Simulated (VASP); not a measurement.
Calculation: PBE GGA, VASP's PBE PAW potentials (set 64) (plane waves; VASP).

VASP input:

### INCAR
```
# general
SYSTEM  = Ca(ZnP)2
PREC    = Accurate
ENCUT   = 400
LREAL   = F
LASPH   = T

# electronic loop
EDIFF   = 1E-6
NELM    = 100
ALGO    = Normal
IMIX    = 1
AMIX    = 1.0
BMIX    = 0.0001
LMAXMIX = 4

# smearing
ISMEAR  = 0
SIGMA   = 0.05

# functional
GGA     = PE

# ions
ISIF    = 2

# output
LWAVE   = F
LCHARG  = F
```

### POSCAR
```
Ca(ZnP)2
1
    4.0154300000     0.0000000000     0.0000000000
   -2.0077150000     3.4774640000     0.0000000000
    0.0000000000     0.0000000000     6.8128800000
Ca Zn P
1 2 2
Direct
  0.0000000000   0.0000000000   0.0000000000
  0.3333330000   0.6666670000   0.6332800000
  0.6666670000   0.3333330000   0.3667200000
  0.6666670000   0.3333330000   0.7362500000
  0.3333330000   0.6666670000   0.2637500000
```

**KPOINTS**
```
Regular mesh
0
Gamma
6 6 3
0 0 0
```

POTCAR, in this order: Ca_sv Zn P (PBE.64 set). Program: vasp_std.

Output of the run:

OUTCAR:
```
 ion  position               nearest neighbor table
   1  0.000  0.000  0.000-   4 2.93   5 2.93   5 2.93   4 2.93   4 2.93   5 2.93
   2  0.333  0.667  0.633-   4 2.42   4 2.42   4 2.42   5 2.52   3 2.94   3 2.94   3 2.94
   3  0.667  0.333  0.367-   5 2.42   5 2.42   5 2.42   4 2.52   2 2.94   2 2.94   2 2.94
   4  0.667  0.333  0.736-   2 2.42   2 2.42   2 2.42   3 2.52   1 2.93   1 2.93   1 2.93
   5  0.333  0.667  0.264-   3 2.42   3 2.42   3 2.42   2 2.52   1 2.93   1 2.93   1 2.93
  LATTYP: Found a hexagonal cell.
 ALAT       =     4.0154300000
 C/A-ratio  =     1.6966750759
 Subroutine PRICEL returns:
 Original cell was already a primitive cell.
 Subroutine GETGRP returns: Found 12 space group operations
The static configuration has the point symmetry D_3d.
The dynamic configuration has the point symmetry D_3d.
 Subroutine INISYM returns: Found 12 space group operations
 Subroutine IBZKPT returns following result:
 Found     17 irreducible k-points:

 Following reciprocal coordinates:
            Coordinates               Weight
  0.000000  0.000000  0.000000      1.000000
  0.166667  0.000000  0.000000      6.000000
  0.333333  0.000000  0.000000      6.000000
  0.500000 -0.000000  0.000000      3.000000
  0.166667  0.166667  0.000000      6.000000
  0.333333  0.166667  0.000000     12.000000
  0.333333  0.333333  0.000000      2.000000
  0.000000  0.000000  0.333333      2.000000
  0.166667  0.000000  0.333333      6.000000
  0.000000  0.166667  0.333333      6.000000
  0.333333  0.000000  0.333333      6.000000
  0.000000  0.333333  0.333333      6.000000
  0.500000 -0.000000  0.333333      6.000000
  0.166667  0.166667  0.333333     12.000000
  0.333333  0.166667  0.333333     12.000000
 -0.166667  0.500000  0.333333     12.000000
  0.333333  0.333333  0.333333      4.000000
   k-points           NKPTS =     17   k-points in BZ     NKDIM =     17   number of bands    NBANDS=     26
   number of dos      NEDOS =    301   number of ions     NIONS =      5
   total plane-waves  NPLWV =  37632
   dimension x,y,z NGX =    28 NGY =   28 NGZ =   48
   dimension x,y,z NGXF=    56 NGYF=   56 NGZF=   96
   ions per type =               1   2   2
   PREC   = accura    normal or accurate (medium, high low for compatibility)
   ISTART =      0    job   : 0-new  1-cont  2-samecut
   ICHARG =      2    charge: 1-file 2-atom 10-const
   ISPIN  =      1    spin polarized calculation?
   LNONCOLLINEAR =      F non collinear calculations
   LSORBIT =      F    spin-orbit coupling
   INIWAV =      1    electr: 0-lowe 1-rand  2-diag
   ENCUT  =  400.0 eV  29.40 Ry    5.42 a.u.   6.55  6.55 11.11*2*pi/ulx,y,z
   NELM   =    100;   NELMIN=  2; NELMDL= -5     # of ELM steps
   EDIFF  = 0.1E-05   stopping-criterion for ELM
   LREAL  =      F    real-space projection
   NLSPLINE    = F    spline interpolate recip. space projectors
   LMAXMIX     =    4 max onsite mixed and CHGCAR
   VOSKOWN=      0    Vosko Wilk Nusair interpolation
   EDIFFG = 0.1E-04   stopping-criterion for IOM
   NSW    =      0    number of steps for IOM
   NBLOCK =      1;   KBLOCK =      1    inner block; outer block
   IBRION =     -1    ionic relax: 0-MD 1-quasi-New 2-CG
   NFREE  =      0    steps in history (QN), initial steepest desc. (CG)
   ISIF   =      2    stress and relaxation
   ISYM   =      2    0-nonsym 1-usesym 2-fastsym
   TEIN   =    0.0    initial temperature
   TEBEG  =    0.0;   TEEND  =   0.0 temperature during run
   SMASS  =  -3.00    Nose mass-parameter (am)
   PSTRESS=    0.0 pullay stress
   NELECT =      44.0000    total number of electrons
   EFERMI =   0.00;   METHOD = LEGACY
   ISMEAR =     0;   SIGMA  =   0.05  broadening in eV -4-tet -1-fermi 0-gaus
   IALGO  =     38    algorithm
   LDIAG  =      T    sub-space diagonalisation (order eigenvalues)
   IMIX   =      1    mixing-type and parameters
     AMIX     =   1.00;   BMIX     =  0.00
...
```

### OSZICAR
```
...
DAV:  12    -0.107904224305E+05   -0.44506E+04   -0.17351E+05  1504   0.210E+03    0.340E+02
DAV:  13    -0.627471408570E+04    0.45157E+04   -0.84586E+04  1632   0.703E+02    0.340E+02
DAV:  14    -0.107922827078E+05   -0.45176E+04   -0.17386E+05  1496   0.202E+03    0.343E+02
DAV:  15    -0.626954494422E+04    0.45227E+04   -0.84710E+04  1640   0.702E+02    0.343E+02
DAV:  16    -0.108409238346E+05   -0.45714E+04   -0.17453E+05  1504   0.201E+03    0.341E+02
DAV:  17    -0.627087339636E+04    0.45701E+04   -0.84538E+04  1632   0.700E+02    0.341E+02
DAV:  18    -0.108450957244E+05   -0.45742E+04   -0.17462E+05  1496   0.202E+03    0.341E+02
DAV:  19    -0.627692245136E+04    0.45682E+04   -0.84707E+04  1632   0.701E+02    0.342E+02
DAV:  20    -0.108185619195E+05   -0.45416E+04   -0.17418E+05  1520   0.204E+03    0.342E+02
DAV:  21    -0.629767134857E+04    0.45209E+04   -0.85002E+04  1632   0.702E+02    0.342E+02
DAV:  22    -0.108425570176E+05   -0.45449E+04   -0.17456E+05  1496   0.196E+03    0.341E+02
DAV:  23    -0.629077748067E+04    0.45518E+04   -0.84909E+04  1632   0.696E+02    0.340E+02
DAV:  24    -0.108623160643E+05   -0.45715E+04   -0.17500E+05  1512   0.201E+03    0.340E+02
DAV:  25    -0.627880994951E+04    0.45835E+04   -0.84768E+04  1632   0.697E+02    0.339E+02
DAV:  26    -0.108511504345E+05   -0.45723E+04   -0.17483E+05  1512   0.199E+03    0.342E+02
DAV:  27    -0.629311525751E+04    0.45580E+04   -0.84973E+04  1632   0.701E+02    0.343E+02
DAV:  28    -0.108581773018E+05   -0.45651E+04   -0.17477E+05  1496   0.204E+03    0.340E+02
DAV:  29    -0.627394716008E+04    0.45842E+04   -0.84676E+04  1640   0.704E+02    0.340E+02
DAV:  30    -0.108340662912E+05   -0.45601E+04   -0.17434E+05  1496   0.200E+03    0.341E+02
DAV:  31    -0.628397126592E+04    0.45501E+04   -0.84839E+04  1632   0.703E+02    0.341E+02
DAV:  32    -0.108577168591E+05   -0.45737E+04   -0.17486E+05  1496   0.197E+03    0.338E+02
DAV:  33    -0.628009726779E+04    0.45776E+04   -0.84858E+04  1632   0.699E+02    0.339E+02
DAV:  34    -0.108314748433E+05   -0.45514E+04   -0.17440E+05  1504   0.196E+03    0.338E+02
DAV:  35    -0.627655325101E+04    0.45549E+04   -0.84697E+04  1632   0.694E+02    0.337E+02
DAV:  36    -0.108366121797E+05   -0.45601E+04   -0.17449E+05  1496   0.195E+03    0.342E+02
DAV:  37    -0.628766148104E+04    0.45490E+04   -0.84908E+04  1632   0.700E+02    0.342E+02
DAV:  38    -0.108508424810E+05   -0.45632E+04   -0.17479E+05  1520   0.201E+03    0.339E+02
DAV:  39    -0.630746966402E+04    0.45434E+04   -0.85177E+04  1624   0.700E+02    0.340E+02
DAV:  40    -0.108303676422E+05   -0.45229E+04   -0.17434E+05  1504   0.201E+03    0.341E+02
DAV:  41    -0.628786529038E+04    0.45425E+04   -0.84837E+04  1632   0.701E+02    0.341E+02
DAV:  42    -0.108714303742E+05   -0.45836E+04   -0.17505E+05  1504   0.198E+03    0.343E+02
DAV:  43    -0.629689842927E+04    0.45745E+04   -0.85011E+04  1632   0.700E+02    0.343E+02
DAV:  44    -0.108596853932E+05   -0.45628E+04   -0.17483E+05  1496   0.198E+03    0.339E+02
DAV:  45    -0.625943189799E+04    0.46003E+04   -0.84523E+04  1632   0.698E+02    0.339E+02
DAV:  46    -0.108190624050E+05   -0.45596E+04   -0.17442E+05  1496   0.204E+03    0.339E+02
DAV:  47    -0.624459748474E+04    0.45745E+04   -0.84228E+04  1632   0.701E+02    0.340E+02
DAV:  48    -0.108260141701E+05   -0.45814E+04   -0.17427E+05  1496   0.200E+03    0.342E+02
DAV:  49    -0.629128218988E+04    0.45347E+04   -0.84949E+04  1624   0.701E+02    0.342E+02
DAV:  50    -0.108561685621E+05   -0.45649E+04   -0.17482E+05  1512   0.194E+03    0.342E+02
DAV:  51    -0.629325002011E+04    0.45629E+04   -0.84975E+04  1640   0.696E+02    0.342E+02
DAV:  52    -0.108134930301E+05   -0.45202E+04   -0.17416E+05  1496   0.199E+03    0.339E+02
DAV:  53    -0.626217432256E+04    0.45513E+04   -0.84497E+04  1632   0.698E+02    0.340E+02
DAV:  54    -0.108463025863E+05   -0.45841E+04   -0.17469E+05  1528   0.204E+03    0.340E+02
DAV:  55    -0.629842478278E+04    0.45479E+04   -0.85095E+04  1632   0.700E+02    0.340E+02
DAV:  56    -0.108232562371E+05   -0.45248E+04   -0.17434E+05  1496   0.198E+03    0.341E+02
DAV:  57    -0.625267254977E+04    0.45706E+04   -0.84457E+04  1640   0.702E+02    0.341E+02
DAV:  58    -0.108028826638E+05   -0.45502E+04   -0.17391E+05  1512   0.201E+03    0.339E+02
DAV:  59    -0.627453740893E+04    0.45283E+04   -0.84678E+04  1640   0.702E+02    0.339E+02
DAV:  60    -0.108361315283E+05   -0.45616E+04   -0.17455E+05  1496   0.202E+03    0.343E+02
DAV:  61    -0.627111084007E+04    0.45650E+04   -0.84720E+04  1632   0.704E+02    0.343E+02
DAV:  62    -0.108598392676E+05   -0.45887E+04   -0.17485E+05  1504   0.200E+03    0.342E+02
DAV:  63    -0.629748244109E+04    0.45624E+04   -0.84977E+04  1640   0.696E+02    0.342E+02
DAV:  64    -0.108430235806E+05   -0.45455E+04   -0.17454E+05  1496   0.198E+03    0.338E+02
DAV:  65    -0.627069878199E+04    0.45723E+04   -0.84615E+04  1624   0.700E+02    0.338E+02
DAV:  66    -0.108362887175E+05   -0.45656E+04   -0.17439E+05  1504   0.200E+03    0.342E+02
DAV:  67    -0.631040522991E+04    0.45259E+04   -0.85197E+04  1640   0.698E+02    0.342E+02
DAV:  68    -0.108825641007E+05   -0.45722E+04   -0.17506E+05  1512   0.199E+03    0.344E+02
DAV:  69    -0.632415089822E+04    0.45584E+04   -0.85438E+04  1632   0.700E+02    0.345E+02
DAV:  70    -0.108284887105E+05   -0.45043E+04   -0.17421E+05  1504   0.197E+03    0.339E+02
DAV:  71    -0.628955833126E+04    0.45389E+04   -0.84976E+04  1632   0.701E+02    0.338E+02
DAV:  72    -0.108137718166E+05   -0.45242E+04   -0.17423E+05  1496   0.198E+03    0.339E+02
DAV:  73    -0.625863396960E+04    0.45551E+04   -0.84518E+04  1640   0.701E+02    0.340E+02
DAV:  74    -0.108569686523E+05   -0.45983E+04   -0.17493E+05  1496   0.201E+03    0.340E+02
DAV:  75    -0.627135197801E+04    0.45856E+04   -0.84660E+04  1632   0.699E+02    0.340E+02
DAV:  76    -0.108724150547E+05   -0.46011E+04   -0.17520E+05  1496   0.198E+03    0.338E+02
DAV:  77    -0.626397643458E+04    0.46084E+04   -0.84503E+04  1640   0.697E+02    0.337E+02
DAV:  78    -0.108342638457E+05   -0.45703E+04   -0.17447E+05  1496   0.202E+03    0.340E+02
DAV:  79    -0.626998344204E+04    0.45643E+04   -0.84688E+04  1632   0.702E+02    0.340E+02
DAV:  80    -0.108129249277E+05   -0.45429E+04   -0.17408E+05  1496   0.199E+03    0.342E+02
DAV:  81    -0.627946681111E+04    0.45335E+04   -0.84711E+04  1640   0.704E+02    0.343E+02
DAV:  82    -0.108362723360E+05   -0.45568E+04   -0.17465E+05  1504   0.199E+03    0.341E+02
DAV:  83    -0.626547099241E+04    0.45708E+04   -0.84660E+04  1632   0.699E+02    0.340E+02
DAV:  84    -0.108273412753E+05   -0.45619E+04   -0.17444E+05  1496   0.199E+03    0.340E+02
DAV:  85    -0.627683092286E+04    0.45505E+04   -0.84801E+04  1632   0.703E+02    0.341E+02
DAV:  86    -0.108097401101E+05   -0.45329E+04   -0.17410E+05  1496   0.200E+03    0.340E+02
DAV:  87    -0.626001779240E+04    0.45497E+04   -0.84601E+04  1632   0.699E+02    0.340E+02
DAV:  88    -0.108146556980E+05   -0.45546E+04   -0.17412E+05  1496   0.203E+03    0.340E+02
DAV:  89    -0.626828088258E+04    0.45464E+04   -0.84623E+04  1632   0.706E+02    0.339E+02
DAV:  90    -0.108629401809E+05   -0.45947E+04   -0.17495E+05  1504   0.197E+03    0.342E+02
DAV:  91    -0.628934184557E+04    0.45736E+04   -0.84835E+04  1632   0.702E+02    0.343E+02
DAV:  92    -0.108215564520E+05   -0.45322E+04   -0.17425E+05  1504   0.201E+03    0.343E+02
DAV:  93    -0.626432609998E+04    0.45572E+04   -0.84655E+04  1640   0.701E+02    0.343E+02
DAV:  94    -0.108494214242E+05   -0.45851E+04   -0.17476E+05  1512   0.198E+03    0.343E+02
DAV:  95    -0.629628913303E+04    0.45531E+04   -0.84952E+04  1632   0.701E+02    0.343E+02
DAV:  96    -0.108444876825E+05   -0.45482E+04   -0.17475E+05  1504   0.200E+03    0.341E+02
DAV:  97    -0.625962021740E+04    0.45849E+04   -0.84502E+04  1632   0.702E+02    0.341E+02
DAV:  98    -0.108032281839E+05   -0.45436E+04   -0.17410E+05  1504   0.202E+03    0.343E+02
DAV:  99    -0.626255969339E+04    0.45407E+04   -0.84581E+04  1640   0.702E+02    0.344E+02
DAV: 100    -0.108544150498E+05   -0.45919E+04   -0.17480E+05  1512   0.197E+03
   1 F= -.10854415E+05 E0= -.10854415E+05  d E =-.102973E-07
```

OUTCAR:
```
------------------------ aborting loop EDIFF was not reached (unconverged)  ----------------------------
  FORCE on cell =-STRESS in cart. coord.  units (eV):
  Direction    XX          YY          ZZ          XY          YZ          ZX
  --------------------------------------------------------------------------------------
  Total     3493.6254281   3493.6246503    997.4646088      0.0000000      0.0000000      0.0000000
  in kB    58838.4848605  58838.4717605  16798.9692921      0.0000000      0.0000000      0.0000000
  external PRESSURE =   44825.3086377 kB  Pullay stress =       0.0000000 kB
  volume of cell :       95.13
      direct lattice vectors                 reciprocal lattice vectors
     4.015430000  0.000000000  0.000000000     0.249039331  0.143782941  0.000000000
    -2.007715000  3.477464000  0.000000000     0.000000000  0.287565881  0.000000000
     0.000000000  0.000000000  6.812880000     0.000000000  0.000000000  0.146780803
 POSITION                                       TOTAL-FORCE (eV/Angst)
 -----------------------------------------------------------------------------------
      0.00000      0.00000      0.00000         0.000000      0.000000      0.000000
     -0.00000      2.31831      4.31446         0.000000     -0.000000    -19.715892
      2.00772      1.15915      2.49842        -0.000000      0.000000     19.715892
      2.00772      1.15915      5.01598        -0.000000     -0.000000    404.972611
     -0.00000      2.31831      1.79690        -0.000000      0.000000   -404.972611
 -----------------------------------------------------------------------------------
    total drift:                                0.000000      0.000000      0.000000
  FREE ENERGIE OF THE ION-ELECTRON SYSTEM (eV)
  ---------------------------------------------------
  free  energy   TOTEN  =    -10854.4150498230 eV

  energy  without entropy=   -10854.4150498127  energy(sigma->0) =   -10854.41504982
```
(Selected blocks of OUTCAR.)

**stdout**
```
...
DAV:  81    -0.627946681111E+04    0.45335E+04   -0.84711E+04  1640   0.704E+02    0.343E+02
DAV:  82    -0.108362723360E+05   -0.45568E+04   -0.17465E+05  1504   0.199E+03    0.341E+02
DAV:  83    -0.626547099241E+04    0.45708E+04   -0.84660E+04  1632   0.699E+02    0.340E+02
DAV:  84    -0.108273412753E+05   -0.45619E+04   -0.17444E+05  1496   0.199E+03    0.340E+02
DAV:  85    -0.627683092286E+04    0.45505E+04   -0.84801E+04  1632   0.703E+02    0.341E+02
DAV:  86    -0.108097401101E+05   -0.45329E+04   -0.17410E+05  1496   0.200E+03    0.340E+02
DAV:  87    -0.626001779240E+04    0.45497E+04   -0.84601E+04  1632   0.699E+02    0.340E+02
DAV:  88    -0.108146556980E+05   -0.45546E+04   -0.17412E+05  1496   0.203E+03    0.340E+02
DAV:  89    -0.626828088258E+04    0.45464E+04   -0.84623E+04  1632   0.706E+02    0.339E+02
DAV:  90    -0.108629401809E+05   -0.45947E+04   -0.17495E+05  1504   0.197E+03    0.342E+02
DAV:  91    -0.628934184557E+04    0.45736E+04   -0.84835E+04  1632   0.702E+02    0.343E+02
DAV:  92    -0.108215564520E+05   -0.45322E+04   -0.17425E+05  1504   0.201E+03    0.343E+02
DAV:  93    -0.626432609998E+04    0.45572E+04   -0.84655E+04  1640   0.701E+02    0.343E+02
DAV:  94    -0.108494214242E+05   -0.45851E+04   -0.17476E+05  1512   0.198E+03    0.343E+02
DAV:  95    -0.629628913303E+04    0.45531E+04   -0.84952E+04  1632   0.701E+02    0.343E+02
DAV:  96    -0.108444876825E+05   -0.45482E+04   -0.17475E+05  1504   0.200E+03    0.341E+02
DAV:  97    -0.625962021740E+04    0.45849E+04   -0.84502E+04  1632   0.702E+02    0.341E+02
DAV:  98    -0.108032281839E+05   -0.45436E+04   -0.17410E+05  1504   0.202E+03    0.343E+02
DAV:  99    -0.626255969339E+04    0.45407E+04   -0.84581E+04  1640   0.702E+02    0.344E+02
DAV: 100    -0.108544150498E+05   -0.45919E+04   -0.17480E+05  1512   0.197E+03

 -----------------------------------------------------------------------------
|                                                                             |
|           W    W    AA    RRRRR   N    N  II  N    N   GGGG   !!!           |
|           W    W   A  A   R    R  NN   N  II  NN   N  G    G  !!!           |
|           W    W  A    A  R    R  N N  N  II  N N  N  G       !!!           |
|           W WW W  AAAAAA  RRRRR   N  N N  II  N  N N  G  GGG   !            |
|           WW  WW  A    A  R   R   N   NN  II  N   NN  G    G                |
|           W    W  A    A  R    R  N    N  II  N    N   GGGG   !!!           |
|                                                                             |
|     The electronic self-consistency was not achieved in the given           |
|     number of steps (NELM). The forces and other quantities evaluated       |
|     might not be reliable so examine the results carefully. If you find     |
|     spurious results, we suggest increasing NELM, if you were close to      |
|     convergence or switching to a different ALGO or adjusting the           |
|     density mixing parameters otherwise.                                    |
|                                                                             |
 -----------------------------------------------------------------------------

   1 F= -.10854415E+05 E0= -.10854415E+05  d E =-.102973E-07
```

Convergence was not reached.

The structure comes from a computed database's CaZn2P2 entry (P-3m1); how it stands against other phases isn't given here. The cell was not relaxed at this level. The run is one of a series of settings (AMIX = 1.0, BMIX = 0.0001, IMIX = 1 against the base run), some of them coarse on purpose.
